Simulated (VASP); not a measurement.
Computed with PBEsol GGA, VASP's PBE PAW potentials (set 64) (plane waves; VASP).

A VASP calculation is set up with these files.

File KPOINTS:
```
k-points along high-symmetry lines
12
Line-mode
Reciprocal
  0.000000   0.000000   0.000000 ! GAMMA
  0.500000   0.500000   0.500000 ! T

  0.500000   0.500000   0.500000 ! T
  0.502831   0.497169   0.500000 ! H_2

  0.500000  -0.497169   0.497169 ! H_0
  0.500000   0.000000   0.000000 ! L

  0.500000   0.000000   0.000000 ! L
  0.000000   0.000000   0.000000 ! GAMMA

  0.000000   0.000000   0.000000 ! GAMMA
  0.498585  -0.498585   0.000000 ! S_0

  0.501415   0.000000   0.498585 ! S_2
  0.500000   0.000000   0.500000 ! F

  0.500000   0.000000   0.500000 ! F
  0.000000   0.000000   0.000000 ! GAMMA
```

**INCAR**
```
! general
SYSTEM =KNbO3
PREC   =Accurate
ENCUT  =520
LREAL  =.FALSE.
LASPH  =.TRUE.
ICHARG =11

! electronic loop
EDIFF  =1E-7
NELM   =100
ALGO   =Normal
LMAXMIX=4

! smearing
ISMEAR =0
SIGMA  =0.05

! functional
GGA    =PS

! output
LWAVE  =.FALSE.
LCHARG =.FALSE.
LORBIT =11
```

POSCAR:
```
KNbO3
4.0040150
  0.7064645246   0.4078775574   0.5783975151
 -0.7064645246   0.4078775574   0.5783975151
  0.0000000000  -0.8157548708   0.5783975173
K Nb O
1 1 3
Direct
  0.9857468374   0.9857468374   0.9857468374
  0.4960493660   0.4960493660   0.4960493660
  0.9695903309   0.4710417328   0.4710417328
  0.4710417328   0.9695903309   0.4710417328
  0.4710417328   0.4710417328   0.9695903309
```

POTCAR, in this order: K_sv Nb_sv O (PBE.64 set). Program: vasp_std. Read from the step before: CHGCAR.

The resulting files:

OUTCAR:
```
 ion  position               nearest neighbor table
   1  0.986  0.986  0.986-   3 2.75   4 2.75   5 2.75   3 2.83   4 2.83   3 2.83   4 2.83   5 2.83
                             5 2.83   2 3.40
   2  0.496  0.496  0.496-   5 1.90   4 1.90   3 1.90   5 2.11   4 2.11   3 2.11   1 3.40
   3  0.970  0.471  0.471-   2 1.90   2 2.11   1 2.75   1 2.83   1 2.83
   4  0.471  0.970  0.471-   2 1.90   2 2.11   1 2.75   1 2.83   1 2.83
   5  0.471  0.471  0.970-   2 1.90   2 2.11   1 2.75   1 2.83   1 2.83
  LATTYP: Found a trigonal (rhomboedric) cell.
 ALAT       =     4.0040143938
 COS(alpha) =     0.0018155830
 Subroutine PRICEL returns:
 Original cell was already a primitive cell.
 Subroutine GETGRP returns: Found  6 space group operations
The static configuration has the point symmetry C_3v.
The dynamic configuration has the point symmetry C_3v.
 Subroutine INISYM returns: Found  6 space group operations
   k-points           NKPTS =     84   k-points in BZ     NKDIM =     84   number of bands    NBANDS=     24
   number of dos      NEDOS =    301   number of ions     NIONS =      5
   total plane-waves  NPLWV =  27000
   dimension x,y,z NGX =    30 NGY =   30 NGZ =   30
   dimension x,y,z NGXF=    60 NGYF=   60 NGZF=   60
   ions per type =               1   1   3
   PREC   = accura    normal or accurate (medium, high low for compatibility)
   ISTART =      0    job   : 0-new  1-cont  2-samecut
   ICHARG =     11    charge: 1-file 2-atom 10-const
   ISPIN  =      1    spin polarized calculation?
   LNONCOLLINEAR =      F non collinear calculations
   LSORBIT =      F    spin-orbit coupling
   INIWAV =      1    electr: 0-lowe 1-rand  2-diag
   ENCUT  =  520.0 eV  38.22 Ry    6.18 a.u.   7.44  7.44  7.44*2*pi/ulx,y,z
   NELM   =    100;   NELMIN=  2; NELMDL= -5     # of ELM steps
   EDIFF  = 0.1E-06   stopping-criterion for ELM
   LREAL  =      F    real-space projection
   NLSPLINE    = F    spline interpolate recip. space projectors
   LMAXMIX     =    4 max onsite mixed and CHGCAR
   VOSKOWN=      0    Vosko Wilk Nusair interpolation
   EDIFFG = 0.1E-05   stopping-criterion for IOM
   NSW    =      0    number of steps for IOM
   NBLOCK =      1;   KBLOCK =      1    inner block; outer block
   IBRION =     -1    ionic relax: 0-MD 1-quasi-New 2-CG
...
```

**OSZICAR**
```
       N       E                     dE             d eps       ncg     rms          rms(c)
DAV:   1     0.404945375072E+03    0.40495E+03   -0.22740E+04  4032   0.170E+03
DAV:   2    -0.629611451431E+01   -0.41124E+03   -0.40563E+03  4832   0.548E+02
DAV:   3    -0.388524061892E+02   -0.32556E+02   -0.32006E+02  7008   0.127E+02
DAV:   4    -0.399133786687E+02   -0.10610E+01   -0.10596E+01  5800   0.213E+01
DAV:   5    -0.399545881532E+02   -0.41209E-01   -0.41204E-01  6272   0.356E+00
DAV:   6    -0.399559525577E+02   -0.13644E-02   -0.13644E-02  5976   0.644E-01
DAV:   7    -0.399559952727E+02   -0.42715E-04   -0.42715E-04  6376   0.104E-01
DAV:   8    -0.399559977972E+02   -0.25245E-05   -0.25246E-05  5984   0.184E-02
DAV:   9    -0.399559979588E+02   -0.16160E-06   -0.16156E-06  4832   0.380E-03
DAV:  10    -0.399559979737E+02   -0.14895E-07   -0.14914E-07  3864   0.115E-03
   1 F= -.39955998E+02 E0= -.39955998E+02  d E =-.233108E-20
```

### OUTCAR
```
 val. band max:        3.1106772251   @ k =   0.5000   0.5000   0.5000

 cond. band min:       5.2538584593   @ k =   0.0000   0.0000   0.0000



 k-point     1 :       0.0000    0.0000    0.0000
  band No.  band energies     occupation
      1     -51.4557      2.00000
      2     -27.6253      2.00000
      3     -27.6253      2.00000
      4     -27.5887      2.00000
      5     -23.9877      2.00000
      6     -13.9254      2.00000
      7     -13.4462      2.00000
      8     -13.4462      2.00000
      9      -7.6077      2.00000
     10      -7.6064      2.00000
     11      -7.6064      2.00000
     12       0.9111      2.00000
     13       0.9278      2.00000
     14       0.9278      2.00000
     15       1.7570      2.00000
     16       1.7570      2.00000
     17       1.9561      2.00000
     18       2.0536      2.00000
     19       2.2134      2.00000
     20       2.2134      2.00000
     21       5.2539      0.00000
     22       5.2539      0.00000
     23       5.4761      0.00000
     24       8.9327      0.00000

 k-point     2 :       0.0455    0.0455    0.0455
  band No.  band energies     occupation
      1     -51.4556      2.00000
      2     -27.6279      2.00000
      3     -27.6279      2.00000
      4     -27.5916      2.00000
      5     -23.9859      2.00000
      6     -13.9062      2.00000
      7     -13.4300      2.00000
      8     -13.4300      2.00000
      9      -7.6063      2.00000
     10      -7.6063      2.00000
     11      -7.5957      2.00000
     12       0.8371      2.00000
     13       0.8826      2.00000
     14       0.8826      2.00000
     15       1.6452      2.00000
     16       1.6452      2.00000
     17       1.8684      2.00000
     18       2.0728      2.00000
     19       2.1802      2.00000
     20       2.1802      2.00000
     21       5.3535      0.00000
     22       5.3535      0.00000
     23       5.5385      0.00000
     24       9.0653      0.00000

...
```

The density is held fixed in this step, so its total energy and stress have no physical meaning.

The structure comes from a computed database's KNbO3 entry (R3m); how it stands against other phases isn't given here. It was relaxed first.
